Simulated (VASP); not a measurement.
# LaAl2BRu2 (P1) in VASP: single point with PBE

Aim: the single point of LaAl2BRu2 with PBE.

All numbers are computed with VASP 6.6.1; they aren't measurements. Logs are shortened: lines on timing, memory, paths and dates and some standing lists are left out, and cuts for length are marked.

## Step 1: The cell of the first run

The typed cell holds 6 atoms: a = 4.154 Å, b = 4.168 Å, c = 5.632 Å, α = 87.79°, β = 89.08°, γ = 89.00°.

## Step 2: Single point, PBE

The input, POSCAR:

```
LaAl2BRu2
1.0
    4.1533020000      0.0358520000      0.0330880000
    0.0358520000      4.1671320000      0.0804200000
    0.0444900000      0.1081300000      5.6312710000
La B Al Ru
1 1 2 2
Direct
    0.0971630000      0.9583780000      0.5060690000
    0.9528620000      0.0011560000      0.0406500000
    0.5599650000      0.5478670000      0.2540660000
    0.4782710000      0.4620480000      0.7294590000
    0.0176740000      0.5523200000      0.0075910000
    0.5246600000      0.9494120000      0.9904230000
```

The input, INCAR.step1:

```
ALGO = Normal
EDIFF = 1E-7
ENCUT = 520
GGA = PE
ISIF = 2
ISMEAR = 1
LASPH = True
LCHARG = True
LMAXMIX = 6
LREAL = False
LWAVE = False
NBANDS = 33
NELM = 100
PREC = Accurate
SIGMA = 0.1553
```

The input, KPOINTS.step1:

```
Automatic mesh
0
Gamma
  4 4 3
  0 0.5 0
```

The input, INCAR.step2:

```
ALGO = Normal
EDIFF = 1E-7
ENCUT = 520
GGA = PE
ICHARG = 11
ISIF = 2
ISMEAR = -5
LASPH = True
LCHARG = False
LMAXMIX = 6
LORBIT = 11
LREAL = False
LWAVE = False
NBANDS = 33
NEDOS = 2001
NELM = 100
PREC = Accurate
SIGMA = 0.1553
```

The input, KPOINTS.step2:

```
k-points
0
Gamma
  6 6 5
```

Potentials or basis: VASP PAW PBE potentials, release 64 (La, B, Al, Ru_pv).

Command:

```console
$ cat potpaw_PBE.64/La/POTCAR potpaw_PBE.64/B/POTCAR potpaw_PBE.64/Al/POTCAR potpaw_PBE.64/Ru_pv/POTCAR > POTCAR
$ cp INCAR.step1 INCAR
$ cp KPOINTS.step1 KPOINTS
$ mpirun -np 1 vasp_std > vasp.out
$ cp INCAR.step2 INCAR
$ cp KPOINTS.step2 KPOINTS
$ mpirun -np 1 vasp_std > vasp.out
```

OUTCAR:

```text
EDIFF = 1E-7
   ENCUT = 520
   GGA = PE
   ICHARG = 11
   ISIF = 2
   ISMEAR = -5
   LASPH = True
   LORBIT = 11
   LREAL = False
   NELM = 100
   PREC = Accurate

 ion  position               nearest neighbor table
   1  0.097  0.958  0.506-   2 2.70   4 2.85   3 2.94   4 2.98   3 3.22   5 3.25   6 3.28   5 3.36
                             6 3.38   3 3.40   4 3.51
   2  0.953  0.001  0.041-   6 1.82   5 1.90   5 2.32   6 2.39   1 2.70   3 2.75
   3  0.560  0.548  0.254-   6 2.20   5 2.34   5 2.66   4 2.70   2 2.75   1 2.94   6 2.96   4 3.02
                             1 3.22   1 3.40
   4  0.478  0.462  0.729-   5 2.49   6 2.55   6 2.56   3 2.70   5 2.79   1 2.85   1 2.98   3 3.02
                             1 3.51
   5  0.018  0.552  0.008-   2 1.90   2 2.32   3 2.34   4 2.49   6 2.61   3 2.66   6 2.70   4 2.79
                             1 3.25   6 3.25   6 3.27   1 3.36
   6  0.525  0.949  0.990-   2 1.82   3 2.20   2 2.39   4 2.55   4 2.56   5 2.61   5 2.70   3 2.96
                             5 3.25   5 3.27   1 3.28   1 3.38

  LATTYP: Found a triclinic cell.
 ALAT       =     4.1680621214
 B/A-ratio  =     1.3513437642
 C/A-ratio  =     0.9965275013
 COS(alpha) =     0.0160283903
 COS(beta)  =     0.0173843532
 COS(gamma) =     0.0385514052

  Lattice vectors:

 A1 = (   0.0358520000,   4.1671320000,   0.0804200000)
 A2 = (   0.0444900000,   0.1081300000,   5.6312710000)
 A3 = (   4.1533020000,   0.0358520000,   0.0330880000)

Analysis of symmetry for initial positions (statically):
=====================================================================
 Subroutine PRICEL returns:
 Original cell was already a primitive cell.

 Routine SETGRP: Setting up the symmetry group for a
 triclinic supercell.

 Subroutine GETGRP returns: Found  1 space group operations
 (whereof  1 operations were pure point group operations)
 out of a pool of  2 trial point group operations.

The static configuration has the point symmetry C_1 .

Analysis of symmetry for dynamics (positions and initial velocities):
=====================================================================
 Subroutine PRICEL returns:
 Original cell was already a primitive cell.

 Routine SETGRP: Setting up the symmetry group for a
 triclinic supercell.

 Subroutine GETGRP returns: Found  1 space group operations
 (whereof  1 operations were pure point group operations)
 out of a pool of  2 trial point group operations.

[... 123 lines left out ...]
   EMIN   =  10.00;   EMAX   =-10.00  energy-range for DOS
   EFERMI =   0.00;   METHOD = LEGACY
   ISMEAR =    -5;   SIGMA  =   0.16  broadening in eV -4-tet -1-fermi 0-gaus
   EFERMI_NEDOS =   21; number of points for ismear=-14 and -15
   IALGO  =     38    algorithm
   IMIX   =      4    mixing-type and parameters
     AMIX     =   0.40;   BMIX     =  1.00
     AMIX_MAG =   1.60;   BMIX_MAG =  1.00
  volume/ion in A,a.u.               =      16.24       109.56
  Fermi-wavevector in a.u.,A,eV,Ry     =   1.293052  2.443514 22.748716  1.671983
  Thomas-Fermi vector in A             =   2.424722
   LORBIT       =     11    0 simple, 1 ext, 2 COOP (PROOUT), +10 PAW based schemes
   GGA     = PE    functional components
   LHFCALC =     F    Hartree Fock is set to
   AEXX    =    0.0000 exact exchange contribution
   IVDW    =     0    specifies the selected vdW correction
   LEPSILON=     F    determine dielectric tensor
   LRPA    =     F    only Hartree local field effects (RPA)
 non-spin polarized calculation
 Fermi weights with tetrahedron method with Bloechl corrections
  energy-cutoff  :      520.00
  volume of cell :       97.41
 maximum number of plane-waves:      2637

 number of electron      48.0000004 magnetization

 Free energy of the ion-electron system (eV)
  ---------------------------------------------------
  ext. energy  EPLUGINS =         0.00000000
  ---------------------------------------------------
  free energy    TOTEN  =       -38.27101330 eV

  energy without entropy =      -38.27101330  energy(sigma->0) =      -38.27101330

 E-fermi :   9.4477     XC(G=0): -11.3975

 val. band max:        9.4277449801   @ k =  -0.1667  -0.1667   0.2000
 cond. band min:       9.3479028824   @ k =   0.5000   0.5000   0.2000
 fundamental gap:     -0.0798420977
 Fermi energy:         9.4477273828

 k-point     1 :       0.0000    0.0000    0.0000
  band No.  band energies     occupation
      1     -33.4008      2.00000
      2     -33.2260      2.00000
      3     -32.9481      2.00000
      4     -32.9101      2.00000
      5     -32.8057      2.00000
      6     -32.6996      2.00000
[... 853 lines left out ...]
     32      12.2317      0.00000
     33      12.4114      0.00000

 [... further k-points ...]

------------------------ aborting loop because EDIFF is reached ----------------------------------------

  FORCE on cell =-STRESS in cart. coord.  units (eV):
  Direction    XX          YY          ZZ          XY          YZ          ZX
  --------------------------------------------------------------------------------------
  -------------------------------------------------------------------------------------
  Total       13.0577843     11.7104532      6.8457069     -2.6896951     -3.5017188      0.0701923
  in kB      214.7644086    192.6045417    112.5929306    -44.2380396    -57.5935818      1.1544693
  external PRESSURE =     173.3206270 kB  Pullay stress =       0.0000000 kB

 VOLUME and BASIS-vectors are now :
 -----------------------------------------------------------------------------
  energy-cutoff  :      520.00
  volume of cell :       97.41
      direct lattice vectors                 reciprocal lattice vectors
     4.153302000  0.035852000  0.033088000     0.240804700 -0.002035807 -0.001863393
     0.035852000  4.167132000  0.080420000    -0.002035808  0.240079370 -0.004593849
     0.044490000  0.108130000  5.631271000    -0.001385837 -0.003416604  0.177656357

 POSITION                                       TOTAL-FORCE (eV/Angst)
 -----------------------------------------------------------------------------------
      0.46042      4.05189      2.93010        -1.916504      1.602412      0.088795
      3.95937      0.04337      0.26053         4.052194      2.864251     -0.102882
      2.35665      2.33058      1.49330        -0.955067     -3.685910      2.008056
      2.03542      2.02144      4.16076         1.910649     -0.308913      0.932666
      0.09354      2.30304      0.08775         1.150636     -5.743512     -0.814345
      2.25717      4.08223      5.67105        -4.241906      5.271671     -2.112291
 -----------------------------------------------------------------------------------
    total drift:                                0.004330      0.023402     -0.000591

  FREE ENERGIE OF THE ION-ELECTRON SYSTEM (eV)
  ---------------------------------------------------
  free  energy   TOTEN  =       -38.2710132996 eV

  energy  without entropy=      -38.2710132996  energy(sigma->0) =      -38.27101330

 total charge

# of ion       s       p       d       f       tot
--------------------------------------------------
    1        2.031   5.635   0.853   0.146   8.665
    2        0.794   1.171   0.000   0.000   1.965
    3        0.465   0.425   0.000   0.000   0.890
    4        0.452   0.406   0.000   0.000   0.858
    5        0.397   6.310   6.235   0.000  12.941
    6        0.403   6.331   6.327   0.000  13.062
--------------------------------------------------
tot          4.542  20.278  13.415   0.146  38.381
```

OUTCAR.step1:

```text
EDIFF = 1E-7
   ENCUT = 520
   GGA = PE
   ISIF = 2
[... 1109 lines left out ...]
      2.35665      2.33058      1.49330        -0.947374     -3.650004      1.987090
      2.03542      2.02144      4.16076         1.878706     -0.275573      0.939152
      0.09354      2.30304      0.08775         1.115003     -5.670803     -0.856298
      2.25717      4.08223      5.67105        -4.202558      5.196725     -2.109622
 -----------------------------------------------------------------------------------
    total drift:                                0.000242     -0.000317     -0.000286

  FREE ENERGIE OF THE ION-ELECTRON SYSTEM (eV)
  ---------------------------------------------------
  free  energy   TOTEN  =       -38.2665126681 eV

  energy  without entropy=      -38.2658884481  energy(sigma->0) =      -38.26630459
```

OSZICAR.step1:

```text
N       E                     dE             d eps       ncg     rms          rms(c)
DAV:   1     0.439789797735E+03    0.43979E+03   -0.23280E+04  2008   0.196E+03
DAV:   2     0.180839537244E+02   -0.42171E+03   -0.38404E+03  1768   0.407E+02
DAV:   3    -0.368296286454E+02   -0.54914E+02   -0.50033E+02  2346   0.134E+02
DAV:   4    -0.410264426218E+02   -0.41968E+01   -0.38659E+01  2748   0.354E+01
DAV:   5    -0.412276437938E+02   -0.20120E+00   -0.19868E+00  2383   0.635E+00    0.264E+01
DAV:   6    -0.396090796823E+02    0.16186E+01   -0.26056E+01  2152   0.301E+01    0.767E+00
DAV:   7    -0.384789703529E+02    0.11301E+01   -0.96388E+00  2360   0.225E+01    0.707E+00
DAV:   8    -0.383006896200E+02    0.17828E+00   -0.12881E+00  2672   0.990E+00    0.314E+00
DAV:   9    -0.382827476200E+02    0.17942E-01   -0.30110E-01  2120   0.518E+00    0.138E+00
DAV:  10    -0.382665573409E+02    0.16190E-01   -0.82992E-02  2584   0.320E+00    0.457E-01
DAV:  11    -0.382666120082E+02   -0.54667E-04   -0.96101E-03  2264   0.647E-01    0.194E-01
DAV:  12    -0.382665358039E+02    0.76204E-04   -0.16468E-03  2784   0.409E-01    0.734E-02
DAV:  13    -0.382665139168E+02    0.21887E-04   -0.29327E-04  2224   0.185E-01    0.246E-02
DAV:  14    -0.382665127787E+02    0.11380E-05   -0.34536E-05  2656   0.605E-02    0.103E-02
DAV:  15    -0.382665127977E+02   -0.18994E-07   -0.27085E-06  2360   0.126E-02    0.309E-03
DAV:  16    -0.382665126742E+02    0.12349E-06   -0.63580E-07  2048   0.736E-03    0.165E-03
DAV:  17    -0.382665126681E+02    0.61618E-08   -0.71256E-08  1344   0.340E-03
   1 F= -.38266513E+02 E0= -.38266305E+02  d E =-.624220E-03
```

Run time: 2.8 min. Hardware: 1 thread of Intel Xeon Platinum 8559C (Emerald Rapids), shared host; peak memory 0.43 GiB.

What came out:

| Quantity | Value |
| --- | --- |
| Valence electrons inside the program's atomic spheres | La 8.66; B 1.97; Al 0.89, 0.86; Ru 12.94, 13.06 |

Levels at points of the mesh, in eV from the Fermi level:
| k point | band 21 | band 22 | band 23 | band 24 | band 25 | band 26 | band 27 | band 28 |
| --- | --- | --- | --- | --- | --- | --- | --- | --- |
| (0.00, 0.00, 0.00) | -1.35 | -1.03 | -0.45 | 0.28 | 0.47 | 1.30 | 1.59 | 1.80 |
| (0.50, 0.00, 0.00) | -1.77 | -1.48 | -1.14 | -0.23 | 0.24 | 0.43 | 1.31 | 2.35 |
| (0.00, 0.50, 0.00) | -1.75 | -1.25 | -1.03 | -0.25 | 0.16 | 0.75 | 1.14 | 2.30 |
| (0.50, 0.50, 0.00) | -1.77 | -1.34 | -1.24 | -0.55 | -0.21 | 1.19 | 1.70 | 2.13 |

Caveat: the k points lie up to 0.38 Å⁻¹ apart; spin-orbit coupling is left out, which moves the levels of the heavy elements.
